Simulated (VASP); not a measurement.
All values below come from PBEsol GGA, VASP's PBE PAW potentials (set 64) (plane waves; VASP 6.6.1).

Gaps are without spin-orbit coupling.

Q: Order these relaxed crystals by band gap, smallest first: Ga2O3, R-3c (167); SiSe2, Ibam (72); AlInSb2, P-4m2 (115); KMgH3, Pm-3m (221).

A: AlInSb2, P-4m2 (115) (0.51 eV), SiSe2, Ibam (72) (1.62 eV), KMgH3, Pm-3m (221) (2.39 eV), Ga2O3, R-3c (167) (2.67 eV)
